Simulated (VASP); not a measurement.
These are PBEsol GGA, VASP's PBE PAW potentials (set 64) (plane waves; VASP) values and carry that method's errors.

VASP input:

File POSCAR:
```
ZnInGaO4
1
    1.6157030000     0.9328270000     8.5222830000
   -1.6157030000     0.9328270000     8.5222830000
    0.0000000000    -1.8656530000     8.5222830000
In Ga Zn O
1 1 1 4
Direct
  0.0000000000   0.0000000000   0.0000000000
  0.7829000000   0.7829000000   0.7829000000
  0.2171000000   0.2171000000   0.2171000000
  0.8718000000   0.8718000000   0.8718000000
  0.1282000000   0.1282000000   0.1282000000
  0.7072000000   0.7072000000   0.7072000000
  0.2928000000   0.2928000000   0.2928000000
```

### KPOINTS
```
Regular mesh
0
G
8 8 8
```

**INCAR**
```
! general
SYSTEM =ZnInGaO4
PREC   =Accurate
ENCUT  =400
LREAL  =.FALSE.
LASPH  =.TRUE.

! electronic loop
EDIFF  =1E-6
NELM   =100
ALGO   =Normal
LMAXMIX=4

! smearing
ISMEAR =1
SIGMA  =0.03

! functional
GGA    =PS

! ions
ISIF   =2

! output
LWAVE  =.FALSE.
LCHARG =.FALSE.
```

POTCAR, in this order: In_d Ga_d Zn O (PBE.64 set). Program: vasp_std.

At this cut-off the stress carries a Pulay error, which pulls relaxed volumes low. Gaps are read on the run's mesh, which can miss a band edge. Unless said otherwise, spin-orbit coupling is left out, though it shifts the bands of the heavy elements here.

Question: What does the run give for the energy per atom (σ→0), pressure, largest force, band gap (on the k-mesh)?

Answer: 
```yaml
energy per atom (σ→0): -5.704 eV/atom
band gap (on the k-mesh): none (metal, semimetal or under 0.01 eV)
pressure: 8.39 GPa
largest_force: 0.04388 Ha/bohr
```

File OSZICAR:
```
...
DAV:   9    -0.399306484882E+02    0.22580E-01   -0.13874E-01  8428   0.470E+00    0.374E-01
DAV:  10    -0.399298789679E+02    0.76952E-03   -0.17977E-02  6371   0.110E+00    0.166E-01
DAV:  11    -0.399299168610E+02   -0.37893E-04   -0.38802E-03  7212   0.624E-01    0.842E-02
DAV:  12    -0.399299767529E+02   -0.59892E-04   -0.51853E-04  6234   0.196E-01    0.417E-02
DAV:  13    -0.399300326526E+02   -0.55900E-04   -0.11607E-04  5458   0.782E-02    0.171E-02
DAV:  14    -0.399300295665E+02    0.30860E-05   -0.21125E-05  7885   0.664E-02    0.833E-03
DAV:  15    -0.399300305437E+02   -0.97720E-06   -0.87073E-06  6442   0.455E-02
   1 F= -.39930031E+02 E0= -.39930008E+02  d E =-.672734E-04
```

The structure was generated: ZnInGaO4 was put into an ordered model structure, which need not be its known phase. The cell was not relaxed at this level. The run is one of a series of settings (SIGMA = 0.03, KPOINTS 8×8×8 Γ-centred mesh against the base run), some of them coarse on purpose.
